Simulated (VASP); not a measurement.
## How plane-wave cutoff and speed settings change a VASP run on In2Ag

A convergence test on In2Ag: the plane-wave cutoff and speed settings. The series runs use PBEsol. The plane-wave cutoff tried: ENCUT = 150; ENCUT = 190; ENCUT = 220; ENCUT = 250; ENCUT = 290; ENCUT = 320; ENCUT = 400; ENCUT = 500. The speed settings tried: KPAR = 1, NCORE = 1; KPAR = 1, NCORE = 2; KPAR = 1, NCORE = 8; KPAR = 2, NCORE = 1; KPAR = 2, NCORE = 4; KPAR = 8, NCORE = 1; LREAL = Auto; NSIM = 1; NSIM = 8; ALGO = Fast; ISYM = 0; PREC = Normal; LPLANE = .FALSE.. The start is a cell from a database of measured crystal structures.

Program: VASP 6.6.1. Level of theory: PBEsol; plane waves and PAW (In_d, Ag). Results are calculated unless marked as measured.

The database entry behind the starting cell differs from later determinations by our own check (0.1 to 0.3 % short, probably kX units), so it need not match the best structure at ambient conditions.

## 1. The starting structure

Symmetry: I4/mcm, No. 140, tetragonal system. Conventional cell: a = 6.869 Å, b = 6.869 Å, c = 5.604 Å, α = 90.00°, β = 90.00°, γ = 90.00°. Nearest to In lie 4 Ag at 2.94 Å and 1 In at 3.07 Å. Ag has 2 Ag at 2.80 Å and 8 In at 2.94 Å nearest. Farther neighbours are not listed.

Structure file:

```cif
data_structure
_symmetry_space_group_name_H-M 'P 1'
_symmetry_Int_Tables_number 1
_cell_length_a 5.6074
_cell_length_b 5.6074
_cell_length_c 5.6074
_cell_angle_alpha 104.460
_cell_angle_beta 104.460
_cell_angle_gamma 120.040
_cell_volume 132.21
loop_
_atom_site_label
_atom_site_type_symbol
_atom_site_fract_x
_atom_site_fract_y
_atom_site_fract_z
_atom_site_occupancy
In1 In 0.65800 0.15800 0.81600 1
In2 In 0.15800 0.34200 0.50000 1
In3 In 0.34200 0.84200 0.18400 1
In4 In 0.84200 0.65800 0.50000 1
Ag5 Ag 0.25000 0.25000 0.00000 1
Ag6 Ag 0.75000 0.75000 0.00000 1
```

## 2. Plane-wave cutoff: ENCUT = 150

The basis grows with ENCUT, and energy and stress both move with it. PBEsol restores the gradient expansion of exchange and is tuned for the cells of solids.

INCAR reads:

```
SYSTEM = In2Ag
PREC = Accurate
ENCUT = 150
EDIFF = 1E-06
NELM = 100
ISMEAR = -1
SIGMA = 0.05
LREAL = .FALSE.
ALGO = Normal
GGA = PS
NBANDS = 45
LASPH = .TRUE.
LORBIT = 11
LWAVE = .FALSE.
LCHARG = .FALSE.
KPAR = 8
ISIF = 2
```

POSCAR reads:

```
In2Ag
1.0
   -3.4345000000      3.4345000000      2.8020000000
    3.4345000000     -3.4345000000      2.8020000000
    3.4345000000      3.4345000000     -2.8020000000
In Ag
4 2
Direct
    0.6580000000      0.1580000000      0.8160000000
    0.1580000000      0.3420000000      0.5000000000
    0.3420000000      0.8420000000      0.1840000000
    0.8420000000      0.6580000000      0.5000000000
    0.2500000000      0.2500000000      0.0000000000
    0.7500000000      0.7500000000      0.0000000000
```

KPOINTS reads:

```
Automatic mesh
0
Gamma
6 6 6
0 0 0
```

The projector-augmented-wave data sets are In_d and Ag (PBE family, release 64).

Command:

```
$ mpirun -np 8 vasp_std
```

Log:

```text
[banner, memory and clock lines left out]
running    8 mpi-ranks, on    1 nodes
 distrk:  each k-point on    1 cores,    8 groups
 distr:  one band on    1 cores,    1 groups

 POSCAR found type information on POSCAR InAg
 POSCAR found :  2 types and       6 ions
|                                                                             |
|           W    W    AA    RRRRR   N    N  II  N    N   GGGG   !!!           |
|           W    W   A  A   R    R  NN   N  II  NN   N  G    G  !!!           |
|           W    W  A    A  R    R  N N  N  II  N N  N  G       !!!           |
|           W WW W  AAAAAA  RRRRR   N  N N  II  N  N N  G  GGG   !            |
|           WW  WW  A    A  R   R   N   NN  II  N   NN  G    G                |
|           W    W  A    A  R    R  N    N  II  N    N   GGGG   !!!           |
|                                                                             |
|     For optimal performance we recommend to set                             |
|       NCORE = 2 up to number-of-cores-per-socket                            |
|     NCORE specifies how many cores store one orbital (NPAR=cpu/NCORE).      |
|     This setting can greatly improve the performance of VASP for DFT.       |
|     The default, NCORE=1 might be grossly inefficient on modern             |
|     multi-core architectures or massively parallel machines. Do your        |
|     Unfortunately you need to use the default for GW and RPA                |
|     calculations (for HF NCORE is supported but not extensively tested      |
|     yet).                                                                   |
|                                                                             |

|                                                                             |
|               ----> ADVICE to this user running VASP <----                  |
|                                                                             |
|     You enforced a specific xc type in the INCAR file but a different       |
|     [... a line on the potential file left out ...]
|     I HOPE YOU KNOW WHAT YOU ARE DOING!                                     |
|                                                                             |

 LDA part: xc-table for (Slater+PW92), standard interpolation
 POSCAR, INCAR and KPOINTS ok, starting setup
 FFT: planning ... GRIDC
 FFT: planning ... GRID_SOFT
 FFT: planning ... GRID
 WAVECAR not read
 entering main loop
       N       E                     dE             d eps       ncg     rms          rms(c)
DAV:   1     0.344419646282E+03    0.34442E+03   -0.19329E+04  2936   0.699E+02
DAV:   2     0.712729441287E+01   -0.33729E+03   -0.32889E+03  2843   0.250E+02
DAV:   3    -0.565690408276E+01   -0.12784E+02   -0.12673E+02  3011   0.533E+01
DAV:   4    -0.578458718089E+01   -0.12768E+00   -0.12758E+00  2916   0.496E+00
DAV:   5    -0.578625986036E+01   -0.16727E-02   -0.16726E-02  2960   0.562E-01    0.341E+01
DAV:   6     0.177904316994E+01    0.75653E+01   -0.32406E+01  2830   0.320E+01    0.713E+00
DAV:   7     0.221713248109E+01    0.43809E+00   -0.18487E+00  2820   0.782E+00    0.404E+00
DAV:   8     0.225836231590E+01    0.41230E-01   -0.48424E-01  2953   0.361E+00    0.126E+00
DAV:   9     0.226061979040E+01    0.22575E-02   -0.39186E-02  2858   0.116E+00    0.543E-01
DAV:  10     0.226037110042E+01   -0.24869E-03   -0.36371E-03  2908   0.281E-01    0.103E-01
DAV:  11     0.226044281376E+01    0.71713E-04   -0.28861E-04  2894   0.907E-02    0.298E-02
DAV:  12     0.226044804133E+01    0.52276E-05   -0.28052E-05  2890   0.206E-02    0.115E-02
DAV:  13     0.226044925886E+01    0.12175E-05   -0.17265E-06  1978   0.725E-03    0.563E-03
DAV:  14     0.226044990928E+01    0.65042E-06   -0.10149E-06  1602   0.525E-03
   1 F= 0.22604499E+01 E0= 0.22650060E+01  d E =-.911227E-02
```

It took 8.4 s on 8 MPI ranks of Intel Xeon Platinum 8375C at 2.90GHz (Ice Lake), shared host; peak memory 1.2 GiB; 59 s of CPU time.

The logs omit lines about the potential files and the build; timing stands in the text.

From OUTCAR (step 2):

```text
ion  position               nearest neighbor table
   1  0.658  0.158  0.816-   5 2.94   6 2.94   5 2.94   6 2.94   3 3.07   3 3.32   3 3.32   4 3.54
                             2 3.54   2 3.54   4 3.54   4 3.66   2 3.66   2 3.66   4 3.66
   2  0.158  0.342  0.500-   6 2.94   5 2.94   5 2.94   6 2.94   4 3.07   4 3.32   4 3.32   3 3.54
                             1 3.54   1 3.54   3 3.54   1 3.66   3 3.66   1 3.66   3 3.66
   3  0.342  0.842  0.184-   5 2.94   6 2.94   5 2.94   6 2.94   1 3.07   1 3.32   1 3.32   2 3.54
                             4 3.54   4 3.54   2 3.54   2 3.66   4 3.66   4 3.66   2 3.66
   4  0.842  0.658  0.500-   5 2.94   6 2.94   6 2.94   5 2.94   2 3.07   2 3.32   2 3.32   3 3.54
                             1 3.54   1 3.54   3 3.54   1 3.66   3 3.66   3 3.66   1 3.66
   5  0.250  0.250  0.000-   6 2.80   6 2.80   1 2.94   2 2.94   3 2.94   4 2.94   2 2.94   4 2.94
                             1 2.94   3 2.94
   6  0.750  0.750  0.000-   5 2.80   5 2.80   1 2.94   3 2.94   4 2.94   3 2.94   4 2.94   1 2.94
                             2 2.94   2 2.94

  LATTYP: Found a body centered tetragonal cell.
 ALAT       =     6.8690000000
 C/A-ratio  =     0.8158392779

 Subroutine GETGRP returns: Found 16 space group operations
 (whereof  8 operations were pure point group operations)

The static configuration has the point symmetry C_4h.
 The point group associated with its full space group is D_4h.

 Found     30 irreducible k-points:

   k-points           NKPTS =     30   k-points in BZ     NKDIM =     30   number of bands    NBANDS=     45

   dimension x,y,z NGX =    24 NGY =   24 NGZ =   24
   dimension x,y,z NGXF=    48 NGYF=   48 NGZF=   48

   ENCUT  =  150.0 eV  11.02 Ry    3.32 a.u.   5.60  5.60  5.60*2*pi/ulx,y,z

   NELECT =      74.0000    total number of electrons

 k-points in reciprocal lattice and weights: Automatic mesh
   0.00000000  0.00000000  0.00000000       0.005
   0.16666667 -0.00000000  0.00000000       0.037
   0.33333333 -0.00000000  0.00000000       0.037
   0.50000000 -0.00000000  0.00000000       0.019
   0.16666667  0.16666667  0.00000000       0.037
   0.33333333  0.16666667 -0.00000000       0.074
   0.50000000  0.16666667  0.00000000       0.074
  -0.33333333  0.16666667 -0.00000000       0.074
  -0.16666667  0.16666667  0.00000000       0.019
[...]
-0.33333333 -0.33333333  0.33333333       0.009
   0.50000000  0.50000000  0.50000000       0.005

 average (electrostatic) potential at core
       1 -94.7930       2 -94.7930       3 -94.7930       4 -94.7930       5 -74.3786
       6 -74.3786

 E-fermi :   8.1829

 k-point     1 :       0.0000    0.0000    0.0000
  band No.  band energies     occupation
    ...
     35       6.7903      2.00000
     36       7.3588      2.00000
     37       7.6175      1.99998
     38       7.6175      1.99998
     39       7.7261      1.99978
     40       8.2595      0.35558
     41       8.2595      0.35556
     42       9.0417      0.00000
     43      10.3245      0.00000
     44      13.2288      0.00000
    ...

 k-point     2 :       0.1667   -0.0000    0.0000
  band No.  band energies     occupation
    ...
     35       6.3558      2.00000
     36       6.4727      2.00000
     37       7.4321      2.00000
     38       7.7932      1.99918
     39       7.9140      1.99082
     40       9.3093      0.00000
     41       9.6668      0.00000
     42      10.5639      0.00000
     43      11.7841      0.00000
     44      11.8537      0.00000
    ...

 k-point     3 :       0.3333   -0.0000    0.0000
  band No.  band energies     occupation
    ...
     33       4.7070      2.00000
     34       4.8542      2.00000
     35       5.6070      2.00000
     36       5.6447      2.00000
     37       7.8661      1.99646
     38       9.1323      0.00000
     39       9.1648      0.00000
     40      10.1801      0.00000
     41      10.5872      0.00000
     42      12.4671      0.00000
    ...

  Total     -259.3346095   -259.3346095   -258.0598361      0.0000000      0.0000000      0.0000000
  in kB    -3142.7938756  -3142.7938756  -3127.3453010      0.0000000      0.0000000      0.0000000
  external PRESSURE =   -3137.6443507 kB  Pullay stress =       0.0000000 kB

  energy-cutoff  :      150.00
  volume of cell :      132.21
      direct lattice vectors                 reciprocal lattice vectors
    -3.434500000  3.434500000  2.802000000     0.000000000  0.145581598  0.178443969
     3.434500000 -3.434500000  2.802000000     0.145581598  0.000000000  0.178443969
     3.434500000  3.434500000 -2.802000000     0.145581598  0.145581598  0.000000000

 POSITION                                       TOTAL-FORCE (eV/Angst)
 -----------------------------------------------------------------------------------
      1.08530      4.51980      0.00000         0.431310      0.431310     -0.000000
      2.34920      1.08530      0.00000        -0.431310      0.431310      0.000000
      2.34920     -1.08530      2.80200        -0.431310     -0.431310      0.000000
      1.08530      2.34920      2.80200         0.431310     -0.431310     -0.000000
      0.00000      0.00000      1.40100         0.000000     -0.000000      0.000000
      0.00000      0.00000      4.20300         0.000000     -0.000000      0.000000
 -----------------------------------------------------------------------------------
    total drift:                                0.000000      0.000000      0.000000

  FREE ENERGIE OF THE ION-ELECTRON SYSTEM (eV)
  ---------------------------------------------------
  free  energy   TOTEN  =         2.2604499093 eV

  energy  without entropy=        2.2695621831  energy(sigma->0) =        2.26500605

 total charge
# of ion       s       p       d       tot
------------------------------------------
    1        0.942   0.571  10.158  11.672
    2        0.942   0.571  10.158  11.672
    3        0.942   0.571  10.158  11.672
    4        0.942   0.571  10.158  11.672
    5        0.444   0.377   9.773  10.595
    6        0.444   0.377   9.773  10.595
--------------------------------------------------
tot          4.659   3.039  60.180  67.877

[... 3 further parts left out ...]
```

The k-mesh is coarse for a metal. The PAW data sets were made with PBE, which is usual practice but a small mismatch for other functionals.

Numbers from this step:

| Item | Value |
| --- | --- |
| electronic steps | 14 |
| electrons | 74 |
| bands | 45 |
| irreducible k points | 30 |
| symmetry operations | 16 |
| free energy (TOTEN) | 2.260 eV |
| energy at zero smearing | 2.265 eV |
| Fermi energy | 8.183 eV |
| pressure | -313.8 GPa |
| metallic | yes |

The series starts at 0.3775 eV an atom and -313.76 GPa, after 14 cycles in 8.4 s.

## 3. Plane-wave cutoff: ENCUT = 190

Changes to INCAR since step 2:

```diff
@@ -2,3 +2,3 @@
 PREC = Accurate
-ENCUT = 150
+ENCUT = 190
 EDIFF = 1E-06
```

POSCAR is that of step 2.

KPOINTS is that of step 2.

Command:

```
$ mpirun -np 8 vasp_std
```

Log:

```text
[banner, memory and clock lines left out]
running    8 mpi-ranks, on    1 nodes
[...]
[... a notice as in an earlier step ...]

 [... a notice as in an earlier step ...]

 LDA part: xc-table for (Slater+PW92), standard interpolation
 POSCAR, INCAR and KPOINTS ok, starting setup
[...]
entering main loop
       N       E                     dE             d eps       ncg     rms          rms(c)
DAV:   1     0.463629999079E+03    0.46363E+03   -0.20841E+04  2748   0.980E+02
DAV:   2     0.113391358726E+02   -0.45229E+03   -0.43947E+03  2808   0.325E+02
DAV:   3    -0.194340950632E+02   -0.30773E+02   -0.30377E+02  3013   0.975E+01
DAV:   4    -0.200086820687E+02   -0.57459E+00   -0.57358E+00  3017   0.130E+01
[...]
DAV:  10    -0.178615397137E+02    0.39956E-03   -0.17756E-03  2942   0.245E-01    0.165E-01
DAV:  11    -0.178615115761E+02    0.28138E-04   -0.12144E-04  3650   0.487E-02    0.675E-02
DAV:  12    -0.178615116836E+02   -0.10750E-06   -0.63145E-06  2713   0.147E-02
   1 F= -.17861512E+02 E0= -.17856733E+02  d E =-.955709E-02
```

Elapsed: 13 s, on 8 MPI ranks; peak memory 1.4 GiB; 95 s of CPU time.

Parts of OUTCAR (step 3):

```text
  Total      -41.8360705    -41.8360705    -42.1501938      0.0000000      0.0000000      0.0000000
  in kB     -506.9980681   -506.9980681   -510.8048288      0.0000000      0.0000000      0.0000000
  external PRESSURE =    -508.2669884 kB  Pullay stress =       0.0000000 kB

 POSITION                                       TOTAL-FORCE (eV/Angst)
 -----------------------------------------------------------------------------------
      1.08530      4.51980      0.00000        -0.137887     -0.137887     -0.000000
      2.34920      1.08530      0.00000         0.137887     -0.137887      0.000000
      2.34920     -1.08530      2.80200         0.137887      0.137887      0.000000
      1.08530      2.34920      2.80200        -0.137887      0.137887      0.000000
      0.00000      0.00000      1.40100        -0.000000     -0.000000      0.000000
      0.00000      0.00000      4.20300        -0.000000     -0.000000      0.000000
 -----------------------------------------------------------------------------------
    total drift:                                0.000000      0.000000     -0.000000

  FREE ENERGIE OF THE ION-ELECTRON SYSTEM (eV)
  ---------------------------------------------------
  free  energy   TOTEN  =       -17.8615116836 eV

  energy  without entropy=      -17.8519545960  energy(sigma->0) =      -17.85673314

[... 1 part as in an earlier step ...]

[... 2 further parts left out ...]
[key lines of the parts left out:]
E-fermi :   8.1973
```

Against the run before the energy moves by -3353.62 meV an atom and the pressure by +262.94 GPa, after 12 cycles in 13 s.

## 4. Plane-wave cutoff: ENCUT = 220

Changes to INCAR since step 3:

```diff
@@ -2,3 +2,3 @@
 PREC = Accurate
-ENCUT = 190
+ENCUT = 220
 EDIFF = 1E-06
```

POSCAR is that of step 3.

KPOINTS is that of step 3.

Command:

```
$ mpirun -np 8 vasp_std
```

Log:

```text
[... set-up lines as in an earlier step ...]
 entering main loop
       N       E                     dE             d eps       ncg     rms          rms(c)
DAV:   1     0.536965330895E+03    0.53697E+03   -0.21979E+04  2715   0.117E+03
DAV:   2     0.259216937484E+02   -0.51104E+03   -0.49678E+03  2768   0.367E+02
DAV:   3    -0.192329427207E+02   -0.45155E+02   -0.44406E+02  3003   0.129E+02
DAV:   4    -0.203040456319E+02   -0.10711E+01   -0.10686E+01  2985   0.200E+01
[...]
DAV:  11    -0.188130165360E+02    0.40196E-04   -0.16272E-04  3260   0.918E-02    0.494E-02
DAV:  12    -0.188130186847E+02   -0.21486E-05   -0.19407E-05  2803   0.206E-02    0.122E-02
DAV:  13    -0.188130189545E+02   -0.26984E-06   -0.10169E-06  1829   0.615E-03
   1 F= -.18813019E+02 E0= -.18808204E+02  d E =-.962917E-02
```

The job ended after 14 s (8 MPI ranks; peak memory 1.4 GiB; 1.8 min of CPU time).

OUTCAR, selected parts (step 4):

```text
  Total       -8.8131501     -8.8131501     -9.0635384      0.0000000      0.0000000      0.0000000
  in kB     -106.8037701   -106.8037701   -109.8381468      0.0000000      0.0000000      0.0000000
  external PRESSURE =    -107.8152290 kB  Pullay stress =       0.0000000 kB

 POSITION                                       TOTAL-FORCE (eV/Angst)
 -----------------------------------------------------------------------------------
      1.08530      4.51980      0.00000        -0.112512     -0.112512     -0.000000
      2.34920      1.08530      0.00000         0.112512     -0.112512      0.000000
      2.34920     -1.08530      2.80200         0.112512      0.112512      0.000000
      1.08530      2.34920      2.80200        -0.112512      0.112512      0.000000
      0.00000      0.00000      1.40100        -0.000000      0.000000      0.000000
      0.00000      0.00000      4.20300        -0.000000      0.000000      0.000000
 -----------------------------------------------------------------------------------
    total drift:                                0.000000      0.000000     -0.000000

  FREE ENERGIE OF THE ION-ELECTRON SYSTEM (eV)
  ---------------------------------------------------
  free  energy   TOTEN  =       -18.8130189545 eV

  energy  without entropy=      -18.8033897822  energy(sigma->0) =      -18.80820437

[... 1 part as in an earlier step ...]

[... 2 further parts left out ...]
[key lines of the parts left out:]
E-fermi :   8.2008
```

Against the run before the energy moves by -158.58 meV an atom and the pressure by +40.05 GPa, after 13 cycles in 14 s.

## 5. Plane-wave cutoff: ENCUT = 250

Changes to INCAR since step 4:

```diff
@@ -2,3 +2,3 @@
 PREC = Accurate
-ENCUT = 220
+ENCUT = 250
 EDIFF = 1E-06
```

POSCAR is that of step 4.

KPOINTS is that of step 4.

Command:

```
$ mpirun -np 8 vasp_std
```

Log:

```text
[... set-up lines as in an earlier step ...]
 entering main loop
       N       E                     dE             d eps       ncg     rms          rms(c)
DAV:   1     0.589137924384E+03    0.58914E+03   -0.23087E+04  2718   0.135E+03
DAV:   2     0.388017118829E+02   -0.55034E+03   -0.53492E+03  2760   0.401E+02
DAV:   3    -0.186706287825E+02   -0.57472E+02   -0.56323E+02  2981   0.153E+02
DAV:   4    -0.203202006278E+02   -0.16496E+01   -0.16441E+01  3048   0.268E+01
[...]
DAV:  11    -0.190013093334E+02    0.38495E-04   -0.21097E-04  3122   0.111E-01    0.315E-02
DAV:  12    -0.190013122342E+02   -0.29009E-05   -0.31003E-05  3224   0.289E-02    0.113E-02
DAV:  13    -0.190013123546E+02   -0.12037E-06   -0.98264E-07  1864   0.595E-03
   1 F= -.19001312E+02 E0= -.18996459E+02  d E =-.970635E-02
```

The job ended after 18 s (8 MPI ranks; peak memory 1.5 GiB).

Parts of OUTCAR (step 5):

```text
  Total       -1.4367065     -1.4367065     -1.6683716      0.0000000      0.0000000      0.0000000
  in kB      -17.4109902    -17.4109902    -20.2184657      0.0000000      0.0000000      0.0000000
  external PRESSURE =     -18.3468154 kB  Pullay stress =       0.0000000 kB

 POSITION                                       TOTAL-FORCE (eV/Angst)
 -----------------------------------------------------------------------------------
      1.08530      4.51980      0.00000        -0.109980     -0.109980     -0.000000
      2.34920      1.08530      0.00000         0.109980     -0.109980      0.000000
      2.34920     -1.08530      2.80200         0.109980      0.109980      0.000000
      1.08530      2.34920      2.80200        -0.109980      0.109980      0.000000
      0.00000      0.00000      1.40100        -0.000000      0.000000     -0.000000
      0.00000      0.00000      4.20300         0.000000      0.000000     -0.000000
 -----------------------------------------------------------------------------------
    total drift:                                0.000000      0.000000      0.000000

  FREE ENERGIE OF THE ION-ELECTRON SYSTEM (eV)
  ---------------------------------------------------
  free  energy   TOTEN  =       -19.0013123546 eV

  energy  without entropy=      -18.9916060038  energy(sigma->0) =      -18.99645918

[... 1 part as in an earlier step ...]

[... 2 further parts left out ...]
[key lines of the parts left out:]
E-fermi :   8.2015
```

Against the run before the energy moves by -31.38 meV an atom and the pressure by +8.95 GPa, after 13 cycles in 18 s.

[end of part 1 of 4]

[Lines on the potential files, build, host, timing and source positions are cut from VASP's logs without a mark.]

[Logs are printed without paths, hosts, clocks, repeated set-up lines and the standing remarks that a program may print on its own settings, such as how far it seeks lower states.]

[Hosts, paths, dates, database ids (printed as entryN), source tags and the programs' standing remarks are cut or masked in the printed files.]

[A measured line is paired with the nearest computed mode of its activity, which favours agreement.]

[In band tables of VASP the shares of atoms and orbitals are scaled to a sum of 1 inside the atoms' spheres.]
